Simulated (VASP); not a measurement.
VASP runs on Fe₃N (a trial cell in the D03 structure, space group Fm-3m) share one base input (PBE GGA, plane waves, VASP's PBE PAW potentials (set 64)) and change the settings named in each case.

### INCAR
```
SYSTEM=Fe3N
PREC=Accurate; ENCUT=520; LREAL=F
LASPH=T
EDIFF=1E-6; NELM=100; ALGO=Normal
LMAXMIX=4
ISMEAR=0; SIGMA=0.05
GGA=PE
MAGMOM=0.0 4.0 4.0 4.0
ISPIN=2
ISIF=2
LWAVE=F; LCHARG=F; LORBIT=10
```

KPOINTS:
```
Automatic mesh
0
Gamma
6 6 6
0 0 0
```

**POSCAR**
```
Fe3N
1
    0.0000000000     2.9466660000     2.9466660000
    2.9466660000     0.0000000000     2.9466660000
    2.9466660000     2.9466660000     0.0000000000
N Fe
1 3
Direct
  0.0000000000   0.0000000000   0.0000000000
  0.5000000000   0.5000000000   0.5000000000
  0.2500000000   0.2500000000   0.2500000000
  0.7500000000   0.7500000000   0.7500000000
```

POTCAR, in this order: N Fe (PBE.64 set). Program: vasp_std.

```
change                                         E(σ→0) (eV/atom)  pressure (GPa)  moment (μB)  −TS (eV)  electronic steps
---------------------------------------------  ----------------  --------------  -----------  --------  ----------------
base run                                                -7.1346          -17.49         9.43   -0.0063                18
AMIX = 0.1, BMIX = 3.0, IMIX = 1                        -7.1346          -17.56         9.43   -0.0063                75
AMIX = 1.0, BMIX = 0.0001, IMIX = 1 (crashed)                 -               -            -         -                 9
AMIX = 0.05, BMIX = 1.0, IMIX = 1                       -7.1346          -17.08         9.43   -0.0063                93
AMIX = 1.0, BMIX = 1.0, IMIX = 4                        -6.9867          -21.93         2.90   -0.0118                30
AMIX = 0.2, BMIX = 1.0, IMIX = 4                        -7.1346          -17.63         9.42   -0.0063                18
```
 The moments were started parallel in every run, and other starting orders were not tried. With AMIX = 1.0, BMIX = 1.0 and IMIX = 4 the run converged on another, higher state: the Fe at (½, ½, ½) flipped to about −2.5 μB against 2.7 μB on the other two. Its energy, pressure and moment belong to that ferrimagnetic state. Among the other finished runs, which share one state, the small differences in pressure are left over from the electronic convergence.

Left out are runs that ran out of time, are held back, or changed the cell or the kind of run, fixed moments of cells without a moment, rows past the twelfth, gaps on odd meshes, pressures of charged cells and columns that move by less than the noise.

The structure was generated: Fe3N was put into the D03 type (Fm-3m), which need not be its known phase. The cell was not relaxed at this level.
